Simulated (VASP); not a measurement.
# Mo: interstitial H from one void to a neighbouring one

Aim: the barrier for one hop in Mo: interstitial H from one void to a neighbouring one.

Method: PBEsol; plane waves and PAW (Mo), in the first sound run; inputs show where later runs differ, in VASP 6.6.1.

Report form: the programs' logs are mostly left out.

## (1) The host crystal

It takes space group Im-3m (No. 229, cubic). Conventional cell: a = 3.150 Å, b = 3.150 Å, c = 3.150 Å, α = 90.00°, β = 90.00°, γ = 90.00°. Nearest to Mo lie 8 Mo at 2.73 Å.

Structure file:

```xyz
1
Lattice="-1.5750 1.5750 1.5750 1.5750 -1.5750 1.5750 1.5750 1.5750 -1.5750" Properties=species:S:1:pos:R:3 pbc="T T T"
Mo    0.0000    0.0000    0.0000
```

## (2) Relax the host

First cell and atoms are relaxed at a raised cutoff, so that later runs start from this functional's own cell.

File INCAR:

```
SYSTEM = Mo
PREC = Accurate
ENCUT = 350
EDIFF = 1E-06
NELM = 120
ISMEAR = 1
SIGMA = 0.15
LREAL = .FALSE.
ALGO = Normal
GGA = PS
NBANDS = 9
LASPH = .TRUE.
LORBIT = 11
LWAVE = .FALSE.
LCHARG = .FALSE.
KPAR = 6
IBRION = 2
NSW = 40
ISIF = 3
EDIFFG = -0.02
POTIM = 0.4
```

File POSCAR:

```
Mo
1.0
   -1.5750000000      1.5750000000      1.5750000000
    1.5750000000     -1.5750000000      1.5750000000
    1.5750000000      1.5750000000     -1.5750000000
Mo
1
Direct
    0.0000000000      0.0000000000      0.0000000000
```

File KPOINTS:

```
Automatic mesh
0
Gamma
15 15 15
0 0 0
```

The projector-augmented-wave data sets are Mo (PBE family, release 64).

Run with:

```sh
$ mpirun -np 6 vasp_std
```

Elapsed: 3.6 s, on 6 MPI ranks of AMD EPYC 9R45, shared host; peak memory 0.66 GiB.

The PAW data sets were made with PBE, which is usual practice but a small mismatch for other functionals. The data set Mo keeps the semicore shell frozen, which is cheaper and a little less accurate. The run keeps the 48 symmetry operations of its start, so it cannot find a distortion of lower symmetry.

The steps of the relaxation:

```
step  energy less that of the first step (eV)  largest force (eV/Å)  pressure (GPa)  volume (Å³)
   1                                   0.0000                0.0000           -7.82        15.63
   2                                   0.0452                0.0000           20.78        14.29
   3                                  -0.0108                0.0000           -0.17        15.21
```

```
conventional cell, symmetrised  before  after  change
                         a (Å)   3.150  3.121  -0.9 %
                         b (Å)   3.150  3.121  -0.9 %
                         c (Å)   3.150  3.121  -0.9 %
              volume (Å³/atom)   15.63  15.21  -2.7 %
```

Final coordinates:

```
Mo
1.0
    -1.56074    1.56074    1.56074
     1.56074   -1.56074    1.56074
     1.56074    1.56074   -1.56074
Mo
1
Direct
  0.00000 0.00000 0.00000
```

Numbers from this step:

```
electronic cycles       : 24
electrons               : 6
free energy (TOTEN)     : -11.80 eV
energy at zero smearing : -11.80 eV
Fermi energy            : 6.943 eV
metallic                : yes
```

The run ended after 3 ionic steps, 0.011 eV below its first step, once forces and stress met EDIFFG = -0.02.

## (3) Relax the start

This step: PBEsol; plane waves and PAW (Mo, H) (VASP 6.6.1).

System of this step: Mo54H. The cell holds 55 atoms: 54 Mo and 1 H. Its edges and angles: a = 9.364 Å, b = 9.364 Å, c = 9.364 Å, α = 90.0°, β = 90.0°, γ = 90.0°. It derives from Mo. Nearest the centre at fractional (0.000, 0.125, 0.125): H55 at 0.56 Å, Mo12 at 1.62 Å, Mo1 at 1.64 Å, Mo6 at 1.67 Å, Mo5 at 2.27 Å, Mo4 at 2.27 Å, Mo14 at 2.73 Å, Mo34 at 3.16 Å.

A path needs two true minima; the start is relaxed with symmetry off.

File INCAR:

```
SYSTEM = Mo54H
PREC = Normal
ENCUT = 280
EDIFF = 1E-05
NELM = 120
ISMEAR = 1
SIGMA = 0.15
LREAL = Auto
ALGO = Fast
GGA = PS
NBANDS = 204
LASPH = .TRUE.
LORBIT = 11
LWAVE = .FALSE.
LCHARG = .FALSE.
KPAR = 6
IBRION = 2
NSW = 60
ISIF = 2
EDIFFG = -0.05
POTIM = 0.4
MAXMIX = 40
ISYM = 0
```

File POSCAR:

```
Mo54H
1.0
    9.3644160156      0.0000000000      0.0000000000
    0.0000000000      9.3644160156      0.0000000000
    0.0000000000      0.0000000000      9.3644160156
Mo H
54 1
Direct
    0.0007380795      0.0017547664      0.0007057292
    0.3305501224      0.0019336088      0.0009533420
    0.6655198718      0.0012411198      0.0007786335
    0.0006281919      0.3333940359      0.0011676393
   -0.0015728778     -0.0003479340      0.3323036496
    0.1679456492      0.1667515030      0.1660420538
    0.3316633766      0.3327840364      0.0000173896
    0.3327447159      0.0027637897      0.3354834392
    0.4942096496      0.1626322170      0.1662933982
    0.6657649759      0.3337896202      0.0004641441
    0.6711898292     -0.0023749922      0.3325268655
    0.8376961715      0.1680478591      0.1680828007
   -0.0010977863      0.6631467992      0.0003576619
    0.0002328262      0.3307120229      0.3318741357
    0.1665127998      0.4979822519      0.1664567872
    0.3335372607      0.6667426698     -0.0010813096
    0.0012680942      0.0019033049      0.6673519167
    0.1649191360      0.1682292890      0.4989290522
    0.3352109958      0.3310442692      0.3352864016
    0.4999571496      0.4973329914      0.1659962576
    0.6667822153      0.6672492793     -0.0020977029
    0.3309682674      0.0004262616      0.6656698088
    0.5005029798      0.1682888063      0.4964786115
    0.6672099747      0.3359488663      0.3326978920
    0.8316016405      0.5016066006      0.1672079637
    0.6685800440     -0.0007372926      0.6635018815
    0.8330983784      0.1657144917      0.5016558936
    0.0004135503      0.6631835894      0.3307807703
    0.1685542143      0.8347851377      0.1652992705
   -0.0000022400      0.3342849646      0.6676670587
    0.1685380962      0.5005477878      0.4997974709
    0.3327805000      0.6689214636      0.3285260837
    0.4997038677      0.8334038131      0.1636224855
    0.1673774715      0.1652756969      0.8351752950
    0.3330651007      0.3347624737      0.6692698052
    0.5008178398      0.4981296834      0.4967658023
    0.6704114472      0.6664289750      0.3318627345
    0.8336414296      0.8329245276      0.1684866249
    0.5000724619      0.1666960323      0.8318071736
    0.6676695442      0.3311252581      0.6680888364
    0.8365880745      0.4967436602      0.4947327645
    0.8346508287      0.1721083254      0.8311956136
   -0.0026711666      0.6679245539      0.6648711002
    0.1655859256      0.8325898433      0.5011362205
    0.1658010444      0.5005934867      0.8329563034
    0.3315293316      0.6659835995      0.6646368558
    0.5000139143      0.8309330422      0.4976658569
    0.5031116982      0.4998864121      0.8332182123
    0.6677591778      0.6657678237      0.6661785735
    0.8342413424      0.8339365014      0.4975240384
    0.8351131402      0.4987389818      0.8310778185
    0.1647434820      0.8324992282      0.8368088309
    0.4974893557      0.8336752145      0.8287674867
    0.8333299867      0.8352545773      0.8328278809
   -0.0013441413      0.0838277818      0.1681620119
```

File KPOINTS:

```
Automatic mesh
0
Monkhorst-Pack
2 2 2
0 0 0
```

PAW data sets: Mo and H (PBE family, release 64).

Run with:

```sh
$ mpirun -np 6 vasp_std
```

Wall time 3.2 min (6 MPI ranks); peak memory 2.4 GiB; 17 min of CPU time.

This run has no spin polarisation. Its electron count is odd, so without a moment it is a metal by construction.

Relaxation path:

```
step  energy less that of the first step (eV)  largest force (eV/Å)
   1                                   0.0000                2.9722
   2                                  -0.6700                0.3779
   3                                  -0.6830                0.4899
   4                                  -0.7332                0.2045
   5                                  -0.7408                0.0879
   6                                  -0.7467                0.0608
   7                                  -0.7490                0.0614
   8                                  -0.7491                0.0704
   9                                  -0.7512                0.0336
```

The atoms that moved most (Å):

```
atom      dx      dy      dz  length
Mo12  -0.112   0.025  -0.019   0.117
 Mo1  -0.009  -0.054  -0.076   0.094
 Mo5   0.015  -0.038   0.082   0.092
 Mo6   0.061   0.038   0.003   0.072
 Mo9   0.056   0.043  -0.004   0.071
Mo41  -0.027   0.027   0.039   0.055
Mo42  -0.017  -0.050   0.011   0.054
Mo52   0.021   0.002  -0.047   0.051
```

Numbers from this step:

```yaml
electronic_cycles: 69
electrons: 325
free_energy_toten: -639.5404 eV
energy_at_zero_smearing: -639.5384 eV
fermi_energy: 7.161 eV
```

The run ended after 9 ionic steps, 0.751 eV below its first step, once the forces on the free atoms met EDIFFG = -0.05.

## (4) Relax the end

The end state is relaxed in the same way, so that both ends share their errors.

INCAR is that of step 3.

File POSCAR:

```
Mo54H
1.0
    9.3644160156      0.0000000000      0.0000000000
    0.0000000000      9.3644160156      0.0000000000
    0.0000000000      0.0000000000      9.3644160156
Mo H
54 1
Direct
    0.0014174030      0.0042127002      0.0004467283
    0.3320680967     -0.0002690594     -0.0001548384
    0.6668989020     -0.0000641317      0.0003715468
   -0.0035685088      0.3351052088     -0.0012274962
   -0.0025055672      0.0013620735      0.3361468051
    0.1677196489      0.1670108618      0.1646756823
    0.3394662674      0.3352133408     -0.0024332423
    0.3316682259      0.0001857655      0.3300128248
    0.5003601515      0.1656862071      0.1692856674
    0.6687215832      0.3275427203      0.0000890661
    0.6632121694      0.0023699033      0.3336923645
    0.8345045872      0.1643918324      0.1705717265
    0.0043143606      0.6643925878      0.0007962378
   -0.0014380020      0.3332829939      0.3306302561
    0.1706544125      0.4979300802      0.1660343073
    0.3344043727      0.6652836425     -0.0005111102
   -0.0012037907     -0.0002850381      0.6641666867
    0.1657312361      0.1662247963      0.4992872465
    0.3334544086      0.3327073418      0.3349420004
    0.4993097361      0.4997081514      0.1652468636
    0.6655421655      0.6639660332      0.0011079920
    0.3308932067     -0.0015929587      0.6674339215
    0.5008597939      0.1658121238      0.4956873642
    0.6675647756      0.3338876945      0.3303168479
    0.8349785445      0.4985026300      0.1642614166
    0.6668711230     -0.0003811672      0.6670994198
    0.8299038657      0.1705371272      0.4987128752
   -0.0032883189      0.6679883555      0.3325755623
    0.1673604814      0.8326080165      0.1665390766
    0.0005249080      0.3317386735      0.6681162811
    0.1656630801      0.4981425705      0.5001645216
    0.3342838278      0.6661774118      0.3314912114
    0.5013237036      0.8295737208      0.1644650043
    0.1667510775      0.1637597916      0.8333931219
    0.3332161597      0.3352528119      0.6647129082
    0.4986632236      0.5007115910      0.4947512721
    0.6732875650      0.6651745272      0.3317745921
    0.8351724816      0.8332482627      0.1628662618
    0.5013389567      0.1684935352      0.8323723630
    0.6660652403      0.3343712722      0.6647257443
    0.8342696193      0.5004256507      0.4985585164
    0.8303601594      0.1661848303      0.8314636550
    0.0021387564      0.6669743962      0.6683369994
    0.1669541848      0.8338948229      0.4983277144
    0.1680934453      0.5038116595      0.8326719198
    0.3320673184      0.6663295678      0.6656387750
    0.4985018194      0.8336284796      0.4993786745
    0.5030730664      0.5000004307      0.8340251265
    0.6686999422      0.6660243290      0.6697351689
    0.8319820601      0.8316069519      0.4992177472
    0.8330883263      0.4970071424      0.8332583798
    0.1631053414      0.8363065852      0.8331603445
    0.4986289423      0.8313933552      0.8325122880
    0.8328568926      0.8311025248      0.8313688860
   -0.0003997580      0.1655544056      0.0853392526
```

KPOINTS is that of step 3.

Run with:

```sh
$ mpirun -np 6 vasp_std
```

Run time: 3.9 min. Hardware: 6 MPI ranks; peak memory 2.3 GiB.

Relaxation path:

```
step  energy less that of the first step (eV)  largest force (eV/Å)
   1                                   0.0000                2.7885
   2                                  -0.6245                0.3565
   3                                  -0.6435                0.4480
   4                                  -0.6917                0.1448
   5                                  -0.6979                0.0974
   6                                  -0.7037                0.0540
   7                                  -0.7060                0.0647
   8                                  -0.7060                0.0688
   9                                  -0.7085                0.0428
```

The atoms that moved most (Å):

```
atom      dx      dy      dz  length
 Mo1  -0.012  -0.109  -0.044   0.118
Mo12  -0.087   0.015  -0.003   0.088
 Mo6   0.065  -0.007   0.051   0.083
 Mo4   0.040   0.052  -0.032   0.073
Mo37  -0.060   0.010   0.009   0.062
Mo10  -0.017   0.054  -0.008   0.057
Mo52   0.037  -0.037  -0.014   0.054
 Mo7  -0.048  -0.016   0.016   0.053
```

This step gave:

| Quantity | Value |
| --- | --- |
| electronic cycles | 67 |
| free energy (TOTEN) | -639.5395 eV |
| energy at zero smearing | -639.5372 eV |

The run ended after 9 ionic steps, 0.708 eV below its first step, once the forces on the free atoms met EDIFFG = -0.05.

(Part 1 of 2 ends here.)

[Lines on the potential files, build, host, timing and source positions are cut from VASP's logs without a mark.]

[Logs are printed without paths, hosts, clocks, repeated set-up lines and the standing remarks that a program may print on its own settings, such as how far it seeks lower states.]

[Hosts, paths, dates, database ids (printed as entryN), source tags and the programs' standing remarks are cut or masked in the printed files.]

[Runs that stopped without an error message from VASP are left out.]
